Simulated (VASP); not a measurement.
A (001) film of ZnSe (zinc blende) is held to a substrate: the a axis is strained and b keeps its length, while the normal axis and the ions relax (no surfaces; a periodic cell). The unstrained cell:

```cif
data_Se2Zn2
_chemical_formula_sum 'Zn2 Se2'
_space_group_name_H-M_alt 'I-4m2'
_space_group_IT_number 119
_space_group_name_Hall 'I -4 -2'
_cell_length_a 3.94310
_cell_length_b 3.94310
_cell_length_c 5.56186
_cell_angle_alpha 90.000
_cell_angle_beta 90.000
_cell_angle_gamma 90.000
loop_
_atom_site_label
_atom_site_type_symbol
_atom_site_symmetry_multiplicity
_atom_site_Wyckoff_symbol
_atom_site_fract_x
_atom_site_fract_y
_atom_site_fract_z
_atom_site_occupancy
Zn1 Zn 2 a 0.00000 0.00000 0.00000 1
Se1 Se 2 d 0.50000 0.00000 0.25000 1
```

All values below come from LDA (Ceperley-Alder, Perdew-Zunger), VASP's LDA PAW potentials (set 64) (plane waves; VASP). The films relaxed at 500 eV, and energies and bands are at 400 eV on a 6×6×4 Γ-centred mesh. The normal strain counts from the bulk cell relaxed at the lower cut-off. That cell came out slightly tetragonal, with c shorter than the √2·a of cubic zinc blende. This is a numerical artefact that shifts all normal strains upwards by a sizeable part of the smallest one, so their lopsidedness between compression and tension is mostly not physical. Gaps come from mesh and path in this cell's own zone, into which the crystal's zone is folded, and 0.00 means none. mBJ runs use the same cells.

```
strain along a (%)  strain along the normal (%)  E over the lowest row (meV/atom)  gap, LDA (eV)  gap, mBJ (eV)
------------------  ---------------------------  --------------------------------  -------------  -------------
-2                                          [?]                               [?]            [?]            [?]
-1                                        +0.78                               0.2           1.24           2.93
+1                                        -0.38                               0.0           1.22           2.92
+2                                          [?]                               [?]            [?]            [?]
```

Task: What belongs in the gaps?

Result: 
- -2, strain along the normal (%): +1.48
- -2, E over the lowest row (meV/atom): 2.1
- -2, gap, LDA (eV): 1.20
- -2, gap, mBJ (eV): 2.89
- +2, strain along the normal (%): -0.97
- +2, E over the lowest row (meV/atom): 1.6
- +2, gap, LDA (eV): 1.18
- +2, gap, mBJ (eV): 2.88

Runs of the series that failed, ran out of time, didn't relax or are held back are left out.

The compound is ZnSe in the zinc blende structure.
